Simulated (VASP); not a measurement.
Output of a VASP run:

**OUTCAR**
```
 ion  position               nearest neighbor table
   1  0.250  0.250  0.359-   5 2.68   6 2.68   7 2.68   8 2.68   2 2.74   3 2.74   3 2.74   2 2.74
  LATTYP: Found a simple tetragonal cell.
 ALAT       =     5.4755939291
 C/A-ratio  =     3.6386536982
 Subroutine PRICEL returns:
 Original cell was already a primitive cell.
 Subroutine GETGRP returns: Found  8 space group operations
The static configuration has the point symmetry C_1h.
 The point group associated with its full space group is C_4v.
The dynamic configuration has the point symmetry C_1h.
 Subroutine INISYM returns: Found  8 space group operations
 Subroutine IBZKPT returns following result:
 Found      6 irreducible k-points:

 Following reciprocal coordinates:
            Coordinates               Weight
  0.000000  0.000000  0.000000      1.000000
  0.200000  0.000000  0.000000      4.000000
  0.400000  0.000000  0.000000      4.000000
  0.200000  0.200000  0.000000      4.000000
  0.400000  0.200000  0.000000      8.000000
  0.400000  0.400000  0.000000      4.000000
   k-points           NKPTS =      6   k-points in BZ     NKDIM =      6   number of bands    NBANDS=     89
   number of dos      NEDOS =    301   number of ions     NIONS =     17
   total plane-waves  NPLWV =  76832
   dimension x,y,z NGX =    28 NGY =   28 NGZ =   98
   dimension x,y,z NGXF=    56 NGYF=   56 NGZF=  196
   ions per type =              16   1
   PREC   = normal    normal or accurate (medium, high low for compatibility)
   ISTART =      1    job   : 0-new  1-cont  2-samecut
   ICHARG =      0    charge: 1-file 2-atom 10-const
   ISPIN  =      1    spin polarized calculation?
   LNONCOLLINEAR =      F non collinear calculations
   LSORBIT =      F    spin-orbit coupling
   INIWAV =      1    electr: 0-lowe 1-rand  2-diag
   ENCUT  =  400.0 eV  29.40 Ry    5.42 a.u.   8.93  8.93 32.49*2*pi/ulx,y,z
   NELM   =    100;   NELMIN=  4; NELMDL=  0     # of ELM steps
   EDIFF  = 0.1E-05   stopping-criterion for ELM
   LREAL  =      F    real-space projection
   NLSPLINE    = F    spline interpolate recip. space projectors
   LMAXMIX     =    6 max onsite mixed and CHGCAR
   VOSKOWN=      0    Vosko Wilk Nusair interpolation
   EDIFFG = 0.1E-04   stopping-criterion for IOM
   NSW    =      0    number of steps for IOM
   NBLOCK =      1;   KBLOCK =      1    inner block; outer block
   IBRION =     -1    ionic relax: 0-MD 1-quasi-New 2-CG
   NFREE  =      0    steps in history (QN), initial steepest desc. (CG)
   ISIF   =      2    stress and relaxation
   ISYM   =      2    0-nonsym 1-usesym 2-fastsym
   TEIN   =    0.0    initial temperature
   TEBEG  =    0.0;   TEEND  =   0.0 temperature during run
   SMASS  =  -3.00    Nose mass-parameter (am)
   PSTRESS=    0.0 pullay stress
   NELECT =     149.0000    total number of electrons
   EFERMI =   0.00;   METHOD = LEGACY
   ISMEAR =     1;   SIGMA  =   0.10  broadening in eV -4-tet -1-fermi 0-gaus
   IALGO  =     38    algorithm
   LDIAG  =      T    sub-space diagonalisation (order eigenvalues)
   IMIX   =      4    mixing-type and parameters
     AMIX     =   0.40;   BMIX     =  1.00
     AMIX_MAG =   1.60;   BMIX_MAG =  1.00
     AMIN     =   0.10
   GGA     = PE    functional components
   VOSKOWN =     0    Vosko Wilk Nusair interpolation
   LHFCALC =     F    Hartree Fock is set to
   LHFONE  =     F    Hartree Fock one center treatment
   AEXX    =    0.0000 exact exchange contribution
   IVDW    =     0    specifies the selected vdW correction
   LEPSILON=     F    determine dielectric tensor
   LRPA    =     F    only Hartree local field effects (RPA)
  energy-cutoff  :      400.00
  volume of cell :      597.36
      direct lattice vectors                 reciprocal lattice vectors
     5.475593929  0.000000000  0.000000000     0.182628590  0.000000000  0.000000000
     0.000000000  5.475593929  0.000000000     0.000000000  0.182628590  0.000000000
     0.000000000  0.000000000 19.923790100     0.000000000  0.000000000  0.050191254
 k-point     1 :   0.0000 0.0000 0.0000  plane waves:   10737
 k-point     2 :   0.2000 0.0000 0.0000  plane waves:   10854
 k-point     3 :   0.4000 0.0000 0.0000  plane waves:   10838
...
```

OSZICAR:
```
       N       E                     dE             d eps       ncg     rms          rms(c)
DAV:   1    -0.139292408235E+03   -0.13929E+03   -0.27473E-03  2112   0.375E-01    0.358E-01
DAV:   2    -0.139510883043E+03   -0.21847E+00   -0.37763E-01  2136   0.453E+00    0.429E+00
DAV:   3    -0.139289608358E+03    0.22127E+00   -0.38542E-01  2120   0.411E+00    0.124E-01
DAV:   4    -0.139290514942E+03   -0.90658E-03   -0.78110E-03  1584   0.303E-01    0.636E-02
DAV:   5    -0.139290543580E+03   -0.28638E-04   -0.50233E-04  1656   0.125E-01    0.306E-02
DAV:   6    -0.139290538818E+03    0.47624E-05   -0.40778E-05  1607   0.425E-02    0.132E-02
DAV:   7    -0.139290538341E+03    0.47673E-06   -0.11957E-05  1656   0.202E-02    0.105E-02
DAV:   8    -0.139290538085E+03    0.25608E-06   -0.11543E-06   725   0.771E-03
   1 F= -.13929054E+03 E0= -.13928460E+03  d E =-.178278E-01
```

### OUTCAR
```
------------------------ aborting loop because EDIFF is reached ----------------------------------------
  FORCE on cell =-STRESS in cart. coord.  units (eV):
  Direction    XX          YY          ZZ          XY          YZ          ZX
  --------------------------------------------------------------------------------------
  Total      -15.9817488    -15.9817488     -0.6165341      0.0000000      0.0000000      0.0000000
  in kB      -42.8647661    -42.8647661     -1.6536107      0.0000000      0.0000000      0.0000000
  external PRESSURE =     -29.1277143 kB  Pullay stress =       0.0000000 kB
  volume of cell :      597.36
      direct lattice vectors                 reciprocal lattice vectors
     5.475593929  0.000000000  0.000000000     0.182628590  0.000000000  0.000000000
     0.000000000  5.475593929  0.000000000     0.000000000  0.182628590  0.000000000
     0.000000000  0.000000000 19.923790100     0.000000000  0.000000000  0.050191254
 POSITION                                       TOTAL-FORCE (eV/Angst)
 -----------------------------------------------------------------------------------
      1.36890      1.36890      7.15899         0.000000      0.000000     -0.021924
      4.10670      1.36890      7.14353         0.000000      0.000000      0.019385
      1.36890      4.10670      7.14353         0.000000      0.000000      0.019385
      4.10670      4.10670      7.14867         0.000000      0.000000      0.026082
      5.47073      5.47073      8.99904        -0.009234     -0.009234     -0.004814
      2.74266      5.47073      8.99904         0.009234     -0.009234     -0.004814
      5.47073      2.74266      8.99904        -0.009234      0.009234     -0.004814
      2.74266      2.74266      8.99904         0.009234      0.009234     -0.004814
      1.36890      1.36890     10.88229         0.000000      0.000000      0.009919
      4.10670      1.36890     10.94245         0.000000      0.000000     -0.008819
      1.36890      4.10670     10.94245         0.000000      0.000000     -0.008819
      4.10670      4.10670     10.99019         0.000000      0.000000      0.000186
      0.00740      0.00740     12.87202         0.003365      0.003365     -0.001932
      2.73040      0.00740     12.87202        -0.003365      0.003365     -0.001932
      0.00740      2.73040     12.87202         0.003365     -0.003365     -0.001932
      2.73040      2.73040     12.87202        -0.003365     -0.003365     -0.001932
      1.36890      1.36890     13.70229         0.000000      0.000000     -0.008410
 -----------------------------------------------------------------------------------
    total drift:                                0.000000      0.000000     -0.001018
  FREE ENERGIE OF THE ION-ELECTRON SYSTEM (eV)
  ---------------------------------------------------
  free  energy   TOTEN  =      -139.2905380851 eV

  energy  without entropy=     -139.2727103214  energy(sigma->0) =     -139.28459550

 total charge

# of ion       s       p       d       tot
------------------------------------------
    1        0.648   0.506   6.949   8.103
    2        0.648   0.500   6.947   8.094
    3        0.648   0.500   6.947   8.094
    4        0.653   0.503   6.951   8.107
    5        0.667   0.725   6.938   8.330
    6        0.667   0.725   6.938   8.330
    7        0.667   0.725   6.938   8.330
    8        0.667   0.725   6.938   8.330
    9        0.650   0.681   6.962   8.293
   10        0.653   0.700   6.922   8.274
   11        0.653   0.700   6.922   8.274
   12        0.665   0.706   6.941   8.312
   13        0.631   0.573   6.951   8.156
   14        0.631   0.573   6.951   8.156
   15        0.631   0.573   6.951   8.156
   16        0.631   0.573   6.951   8.156
   17        1.289   2.222   0.000   3.511
--------------------------------------------------
tot         11.698  12.209 111.099 135.005
```
(Selected blocks of OUTCAR.)

POSCAR:
```
Ir16N
1
    5.4755939291     0.0000000000     0.0000000000
    0.0000000000     5.4755939291     0.0000000000
    0.0000000000     0.0000000000    19.9237900997
Ir N
16 1
Direct
  0.2500000000   0.2500000000   0.3593187516
  0.7500000000   0.2500000000   0.3585426007
  0.2500000000   0.7500000000   0.3585426007
  0.7500000000   0.7500000000   0.3588005536
  0.9991112258   0.9991112258   0.4516733195
  0.5008887742   0.9991112258   0.4516733195
  0.9991112258   0.5008887742   0.4516733195
  0.5008887742   0.5008887742   0.4516733195
  0.2500000000   0.2500000000   0.5461957587
  0.7500000000   0.2500000000   0.5492151747
  0.2500000000   0.7500000000   0.5492151747
  0.7500000000   0.7500000000   0.5516114547
  0.0013511055   0.0013511055   0.6460625746
  0.4986488945   0.0013511055   0.6460625746
  0.0013511055   0.4986488945   0.6460625746
  0.4986488945   0.4986488945   0.6460625746
  0.2500000000   0.2500000000   0.6877353542
```

Q: Reconstruct the remaining input files.

A: This is not unique; one that fits is the input of the run itself, PBE GGA, plane waves, VASP's PBE PAW potentials (set 64).

### KPOINTS
```
Automatic mesh
0
Gamma
5 5 1
0 0 0
```

**INCAR**
```
LASPH = .True.
GGA = PE
SIGMA = 0.1   # width (eV)
ENCUT = 400   # plane-wave cut-off (eV)
IDIPOL = 3
NELM = 100   # most electronic steps
PREC = Normal
LWAVE = .False.
LVHAR = .True.
ALGO = Normal   # blocked Davidson
NELMIN = 4
EDIFF = 1E-6   # SCF stop (eV)
LCHARG = .False.
LMAXMIX = 6   # l cut-off of mixed one-centre charges
LDIPOL = .True.
DIPOL = 0.5 0.5 0.5
LORBIT = 11   # lm-projected
ISMEAR = 1   # Methfessel-Paxton
SYSTEM = Ir16N
LREAL = .False.   # projection in real space or not
```

POTCAR, in this order: Ir N (PBE.64 set). Program: vasp_std. Read from the step before: WAVECAR.

At this cut-off the stress carries a Pulay error, which pulls relaxed volumes low.

The cell is a thin slab with vacuum, built from Ir (fcc): (100) face, N adsorbed.
